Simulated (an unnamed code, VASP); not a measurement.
# Cross-check of Al2SnSe4S (1T-SnSSe under alpha-Al2Se3 ferroelectric layer, AA') between VASP and the unnamed code

One calculation is typed for both programs; each brings its own data sets. How far apart do they land? The structure shown is the end of the unnamed-code relaxation below.

Calculated with the unnamed code; plane waves, with VASP 6.6.1 beside it; PBE with D3(BJ).

**1. Starting point**

The cell holds 8 atoms: 4 Se, 1 Sn, 1 S and 2 Al. Cell: a = 3.738 Å, b = 3.738 Å, c = 54.410 Å, α = 90.0°, β = 90.0°, γ = 120.0°. Vacuum lies along c.

**2. The unnamed code: relaxation, PBE with D3(BJ)**

The unnamed code runs on its default PAW (the set named soft_2) files.

This run makes the geometry at which the two programs are then compared.

Contents of input.yaml:

```yaml
crystal:
  lattice:
    - [3.7875, 0.0, 0.0]
    - [-1.89375, 3.2800712168, 0.0]
    - [0.0, 0.0, 54.4099894822]
  atoms:
    - { symbol: Se, position: [0.6666666667, 0.3333333333, 0.3923911804] }
    - { symbol: Sn, position: [0.0, 0.0, 0.4135902992] }
    - { symbol: S, position: [0.3333333333, 0.6666666667, 0.4300289569] }
    - { symbol: Se, position: [0.3333333333, 0.6666666667, 0.4860848398] }
    - { symbol: Al, position: [0.0, 0.0, 0.5094259007] }
    - { symbol: Se, position: [0.0, 0.0, 0.5537192377] }
    - { symbol: Al, position: [0.6666666667, 0.3333333333, 0.584635097] }
    - { symbol: Se, position: [0.3333333333, 0.6666666667, 0.6076088196] }
  periodic: [true, true, false]
kpoints:
  mp_grid: { grid: [12, 12, 1] }
hamiltonian:
  xc: pbe
  dispersion: d3bj
scf:
  occupations: { method: fermi_dirac, width: 0.05 }
  convergence: { dr2_threshold: 1.0e-09 }
relax:
  f_tol: 0.004
  max_steps: 90
  cell: {}
output:
  write_potential: true
  write_density: true
  volumetric_format: npy
```

Launch:

```sh
$ dft run input.yaml --threads 4 --pin off --max-ram 6144MiB --backend cpu --events-out ev --progress --plain --runs-dir out
```

Numbers of over 12 decimals in the logs are rounded to 6 here.

The log of the run:

```text
Warning: relax.cell: scf.convergence.dr2_threshold = 1e-9 eV is looser than the 1.69734748322e-10 eV advised for a relaxation that steers and ends on the stress (1e-10 eV for each atom of the cell: 8, times the square of relax.cell.stress_2d_tol = 0.05 N/m over 21.7 Å (the atoms' height at the walk's start and 5 Å past either face), 2.303e-2 GPa, over a crystal's default 0.05). What an SCF threshold leaves in a stress goes as its square root, and in the free energy as the threshold itself, and one threshold admits the most on a small cell: [figures from the program's tests cut] Set scf.convergence.dr2_threshold to 1.69734748322e-10 eV or tighter. [rest of the remark cut]
Engine: dft, x86_64-unknown-linux-gnu
Pseudopotentials: kind: paw
Pseudopotential: Se, paw, valence charge 16, recommended cutoff 420 eV (normal), Se.paw
Pseudopotential: Sn, paw, valence charge 14, recommended cutoff 420 eV (normal), Sn.paw
Pseudopotential: S, paw, valence charge 6, recommended cutoff 420 eV (normal), S.paw
Pseudopotential: Al, paw, valence charge 3, recommended cutoff 420 eV (normal), Al.paw
Functional definition: PBE
  parameter kappa = 0.804
  parameter beta = 0.066725
  exchange = pbe_x(kappa = kappa, mu = beta*pi^2/3)
  correlation = pbe_c(beta = beta)
Crystal: 8 atoms, lattice volume = 675.950 Å³
Basis set: ecut = 420 eV, 13249 PW (Γ), exchange–correlation on 54×54×750 points (8 copies of the dense FFT grid, shifted against one another)
Bands: 54, of which v1, the nominal top of the filled ones, is band 45 counted from 1 (44 counted from 0)
Symmetry: 6 space group operations
Space group: P3m1 (ITA 156), of the structure as read, at distance tolerance 8.8e-5 Å
k-points: 19 of 144 (time reversal used)
Non-local potential: Se, projectors of the file, l = 0: 2, l = 1: 2, l = 2: 3, l = 3: 1
Non-local potential: Sn, projectors of the file, l = 0: 2, l = 1: 2, l = 2: 2, l = 3: 2
Non-local potential: S, projectors of the file, l = 0: 2, l = 1: 2, l = 2: 2
Non-local potential: Al, projectors of the file, l = 0: 2, l = 1: 2, l = 2: 1
PAW form: soft (Blöchl's): semilocal exchange-correlation on the pseudo side does not see the compensation charge
PAW one-centre angular grid: Se, 590 points (default); XC on 64 Gauss nodes
PAW one-centre angular grid: Sn, 590 points (default); XC on 64 Gauss nodes
PAW one-centre angular grid: S, 110 points (default); XC on 64 Gauss nodes
PAW one-centre angular grid: Al, 110 points (default); XC on 64 Gauss nodes
Initial density: superposition of atomic densities (neutral atoms: chi_scale 0, normalization atom), corrected by the library's trained network
Initial wavefunctions: pseudopotential atomic-orbital guess
Functional: x = pbe(κ = 0.804, μ = 0.219515), c = pbe(β = 0.066725)
SCF iter   1: F=—  HF=-29881.986239 eV  |F-HF|=—  |Δ(HF+E_count)|=         —  Δρ=1.86e-3  dr2=5.58e-1  ethr=1.77e-3  ⟨swp⟩=16.7  Hψ=6692  notcnv=0  defer=13
preconditioner: auto → Resta (q_TF=auto, 1.950 Å⁻¹)  ε∞=1.9  [insulator: Δε(μ)=1.016 eV  Ē_g=9.633 eV  σ=0.050 eV  W_gap=1.00  n_scr=74 (ndim 8)  ℏωp=9.0 eV  f_vac=0.717  D(μ)=0.00/eV (n_scr^D=0)  ε∞_Penn≈1.9  vacuum switching on, ρ_ref=6.7e-3 e/Å³]
SCF iter   2: F=—  HF=-29882.471573 eV  |F-HF|=—  |Δ(HF+E_count)|=   4.85e-1  Δρ=1.03e-2  dr2=5.65e1  ethr=6.20e-4  ⟨swp⟩=4.9  Hψ=1935  notcnv=0  defer=61  recentre
preconditioner: auto → LDOS  [metal: Δε(μ)=0.025 eV  Ē_g=9.157 eV  σ=0.050 eV  W_gap=0.13  n_scr=74 (ndim 8)  ℏωp=8.9 eV  f_vac=0.717  D(μ)=5.79/eV (n_scr^D=20)  β→1.0]
SCF iter   3: F=—  HF=-29881.971379 eV  |F-HF|=—  |Δ(HF+E_count)|=   5.00e-1  Δρ=1.48e-3  dr2=4.57e-1  ethr=6.20e-4  ⟨swp⟩=4.2  Hψ=1817  notcnv=0  defer=45
SCF iter   4: F=—  HF=-29881.947019 eV  |F-HF|=—  |Δ(HF+E_count)|=   2.44e-2  Δρ=1.03e-3  dr2=2.39e-1  ethr=5.08e-4  ⟨swp⟩=2.0  Hψ=1375  notcnv=0  defer=52
SCF iter   5: F=—  HF=-29881.927966 eV  |F-HF|=—  |Δ(HF+E_count)|=   1.91e-2  Δρ=4.79e-4  dr2=8.57e-2  ethr=2.66e-4  ⟨swp⟩=3.0  Hψ=1396  notcnv=0  defer=60
SCF iter   6: F=—  HF=-29881.923614 eV  |F-HF|=—  |Δ(HF+E_count)|=   4.35e-3  Δρ=3.44e-4  dr2=4.53e-2  ethr=9.52e-5  ⟨swp⟩=3.1  Hψ=1527  notcnv=0  defer=43
SCF iter   7: F=—  HF=-29881.921799 eV  |F-HF|=—  |Δ(HF+E_count)|=   1.82e-3  Δρ=2.47e-4  dr2=3.11e-2  ethr=5.03e-5  ⟨swp⟩=1.9  Hψ=1200  notcnv=0  defer=43
[...]
SCF iter   2: F=—  HF=-29884.928296 eV  |F-HF|=—  |Δ(HF+E_count)|=   2.82e-5  Δρ=2.62e-5  dr2=4.02e-5  ethr=2.82e-8  ⟨swp⟩=2.8  Hψ=1574  notcnv=0
SCF iter   3: F=—  HF=-29884.928295 eV  |F-HF|=—  |Δ(HF+E_count)|=   9.26e-7  Δρ=1.81e-5  dr2=2.70e-5  ethr=2.82e-8  ⟨swp⟩=3.0  Hψ=1600  notcnv=0
SCF iter   4: F=—  HF=-29884.928291 eV  |F-HF|=—  |Δ(HF+E_count)|=   4.08e-6  Δρ=7.55e-6  dr2=4.26e-6  ethr=2.82e-8  ⟨swp⟩=1.9  Hψ=1352  notcnv=0
SCF iter   5: F=—  HF=-29884.928272 eV  |F-HF|=—  |Δ(HF+E_count)|=   1.88e-5  Δρ=2.41e-6  dr2=3.76e-7  ethr=4.73e-9  ⟨swp⟩=2.1  Hψ=1476  notcnv=0
SCF iter   6: F=—  HF=-29884.928272 eV  |F-HF|=—  |Δ(HF+E_count)|=   4.45e-8  Δρ=5.95e-7  dr2=1.31e-8  ethr=4.18e-10  ⟨swp⟩=2.6  Hψ=1544  notcnv=0
SCF iter   7: F=-29884.928272 eV  HF=-29884.928272 eV  |F-HF|=1.18e-9  |Δ(HF+E_count)|=   2.34e-9  Δρ=1.70e-7  dr2=4.88e-10  ethr=1.11e-12  ⟨swp⟩=10.3  Hψ=8326  notcnv=0
SCF 11 converged in 7 iterations: F = -29884.928272 eV  dr2 = 4.88e-10
  Residual-converged pass: ⟨swp⟩=1.1  Hψ=1104  notcnv=0  max |occ|·‖R‖ = 7.0e-9 eV (tolerance 1.0e-8 eV)  dr2=4.88e-10  dr2_onsite=2.67e-11  max |Δocc| = 8.2e-12
relax step  11: F+E_penalty+E_count = -29884.92827226 eV  Δ(F+E_penalty+E_count) = -2.325e-5 eV  max|allowed force component| = 3.496e-3 eV/Å  Δτ_max = 0.0028 Å  P = -0.003 N/m  Ω = 658.516 Å³  energy of the carried Pulay correction = +1.240e-3 eV  fix = [c, alpha, beta]  reactions: c -0.000 N/m  (7 SCF iters, accepted)
Basis set: ecut = 420 eV, 12925 PW (Γ), exchange–correlation on 50×50×750 points (8 copies of the dense FFT grid, shifted against one another)
Initial wavefunctions: pseudopotential atomic-orbital guess (no wavefunctions were taken with the density)
iter 1 solved again at ethr=3.17e-7 eV; its pass at ethr=3.10e-3 eV (dr2=2.85e-4 eV) is discarded
SCF iter   1: F=—  HF=-29884.927511 eV  |F-HF|=—  |Δ(HF+E_count)|=         —  Δρ=1.03e-5  dr2=1.13e-7  ethr=3.17e-7  ⟨swp⟩=6.5  Hψ=9991  notcnv=0
eigensolver tolerance schedule: the retry pair's looser diagonalisation over-reported the residual by 2520.77 of it (diagonalisation noise at 0.35 of the residual, at the tolerance the schedule requests for it); recorded, not acted on — ethr = c·dr2/N_el stays at c = 1.0e-1
SCF iter   2: F=—  HF=-29884.927475 eV  |F-HF|=—  |Δ(HF+E_count)|=   3.56e-5  Δρ=3.25e-6  dr2=1.48e-7  ethr=1.26e-10  ⟨swp⟩=5.0  Hψ=3344  notcnv=0
SCF iter   3: F=—  HF=-29884.927475 eV  |F-HF|=—  |Δ(HF+E_count)|=   8.18e-8  Δρ=1.69e-6  dr2=5.37e-8  ethr=1.26e-10  ⟨swp⟩=2.7  Hψ=1985  notcnv=0
SCF iter   4: F=—  HF=-29884.927475 eV  |F-HF|=—  |Δ(HF+E_count)|=   4.97e-9  Δρ=5.40e-7  dr2=3.77e-9  ethr=5.97e-11  ⟨swp⟩=2.9  Hψ=1704  notcnv=0
SCF iter   5: F=-29884.927475 eV  HF=-29884.927475 eV  |F-HF|=1.67e-10  |Δ(HF+E_count)|=  2.22e-10  Δρ=1.80e-7  dr2=5.26e-10  ethr=1.11e-12  ⟨swp⟩=13.5  Hψ=8930  notcnv=0
SCF 12 converged in 5 iterations: F = -29884.927475 eV  dr2 = 5.26e-10
relax step  12: F+E_penalty+E_count = -29884.92747535 eV  Δ(F+E_penalty+E_count) = +7.969e-4 eV  max|allowed force component| = 3.362e-3 eV/Å  Δτ_max = 0.0000 Å  P = -0.027 N/m  Ω = 658.516 Å³  fix = [c, alpha, beta]  reactions: c -0.000 N/m  stress off target by 2.75e-2 N/m on what of the cell is left free  SCF on the basis re-selected at this cell (its energy is not comparable with the rows above)  (5 SCF iters)
basis re-selected at this cell: Δ(F+E_penalty+E_count) = +7.969e-4 eV, ΔP = -0.025 N/m vs the last step (what re-selecting the basis moved, of the pressure what is left beyond the Pulay correction that the steps carried, after the strain that the cell walked since its last selection, with what the two solves' SCF thresholds leave and, on support functions, any second-order correction that the steps lacked; it is no measure of the basis error at this ecutwfc). The dense FFT grid was sized anew with the basis: this SCF ran on 25×25×375 points, the steps before it on 27×27×375, so part of this shift can come from that change (see relax.cell in the input reference). [rest of the remark cut]
SCF converged after 5 iterations
Free energy (F): -29884.927475 eV
Harris-Foulkes:  -29884.927475 eV  (|F-HF|=1.67e-10)
Internal energy: -29884.920411 eV  (E = F + TS)
E sigma→0 (E₀):  -29884.923943 eV
Entropy (-TS):   -0.007065 eV (-0.883 meV/atom)
Fermi energy:    -5.699388 eV
--- Per-component energies (eV) ---
  E_band       = -2846.110828
  E_kinetic    = 816.898290
  E_local      = -499429.665830  (includes V_loc(G=0)·N_el)
  E_nonlocal   = -2366.673649
  E_hartree    = 249132.628264
  E_xc         = -975.696101
  E_vxc        = -634.217873  (∫ρ·V_xc dr)
  E_paw        = -13320.497487  (= ΣΔE_a)
  E_vpaw       = 502.298071  (= ΣTr[D̂ρ^β])
  E_aug_tail   = -0.002381  (compensation charges beyond the density's cutoff)
  E_ewald      = 236260.316405
  E_disp       = -2.227921  (pairwise vdW)
  E_smearing   = -0.007065  (= −TS)
  E_closure    = 0.000000  (closes the sum)
  Σ components = -29884.927475   (vs F -29884.927475, Δ=0.00e0)
--- Forces (eV/Å), atoms counted from 1 ---
  atom   1  Se     0.00000000    -0.00000000     0.00322081
  atom   2  Sn     0.00000000    -0.00000000    -0.00323981
  atom   3  S      0.00000000     0.00000000    -0.00016196
  atom   4  Se     0.00000000     0.00000000    -0.00012161
  atom   5  Al     0.00000000    -0.00000000     0.00336200
  atom   6  Se     0.00000000     0.00000000    -0.00294773
  atom   7  Al     0.00000000     0.00000000     0.00059626
  atom   8  Se     0.00000000    -0.00000000    -0.00071138
  max |Σ_I F_I| component: 3.42e-6 eV/Å
--- 2D stress c σ (N/m, compression-positive) ---
       -0.027489      -0.000000       0.000000
       -0.000000      -0.027489      -0.000000
        0.000000      -0.000000      -0.000000
  P = ½ c Tr σ = -0.0275 N/m
--- Band table (eV; the first three rows and the last of 19) ---
  k-point 0: bands = [... 41 lower, -6.2623, -6.2623, -5.8171, -5.8171, -4.8758, -3.7411, -3.2806, -2.5941, ... 5 higher]
  k-point 1: bands = [... 41 lower, -6.6157, -6.4580, -6.1633, -5.7731, -4.5386, -3.3294, -2.8489, -2.2351, ... 5 higher]
  k-point 2: bands = [... 41 lower, -6.8295, -6.6909, -6.6123, -5.7985, -4.2769, -2.9381, -2.5234, -2.2108, ... 5 higher]
  k-point 18: bands = [... 41 lower, -7.7748, -7.6202, -7.5434, -6.2157, -4.6740, -3.6175, -2.5092, -1.3647, ... 5 higher]
  the weakly bound empty levels are not read free of the cell's end (no_gap_told)
--- Relaxed structure (11 steps of the walk, 11 accepted, 1 SCFs on fresh bases) ---
  F+E_penalty+E_count = -29884.92747535 eV   max|allowed force component| = 3.362e-3 eV/Å   (the final SCF, on the basis selected at the relaxed cell)
  cell:  # Å, volume = 658.5156 Å³
    - [3.738337, 0.0, 0]
    - [-1.869168, 3.237494, 0]
    - [0, 0, 54.4099894822]
  atoms:
    - { symbol: Se, position: [0.666667, 0.333333, 0.371780] }
    - { symbol: Sn, position: [-1.8503717076816678e-17, -3.238150488543893e-17, 0.401576] }
    - { symbol: S, position: [0.333333, 0.666667, 0.428596] }
    - { symbol: Se, position: [0.333333, 0.666667, 0.496791] }
    - { symbol: Al, position: [-1.8503717076816678e-17, -3.238150488543893e-17, 0.517640] }
    - { symbol: Se, position: [-1.8503717076816678e-17, -3.238150488543893e-17, 0.560278] }
    - { symbol: Al, position: [0.666667, 0.333333, 0.588977] }
    - { symbol: Se, position: [0.333333, 0.666667, 0.611847] }
```

Elapsed: 8.7 min, on 4 threads of Intel Xeon at 2.50GHz (Skylake/Cascade Lake), shared host; peak memory 1.5 GiB.

(Continued in part 2 of 2.)

[Lines on the potential files, build, host, timing and source positions are cut from VASP's logs without a mark.]

[Logs are printed without paths, hosts, clocks, repeated set-up lines and the standing remarks that a program may print on its own settings, such as how far it seeks lower states.]

[Hosts, paths, dates, database ids (printed as entryN), source tags and the programs' standing remarks are cut or masked in the printed files.]

[VASP runs that did not converge can be left out without a line of their own.]
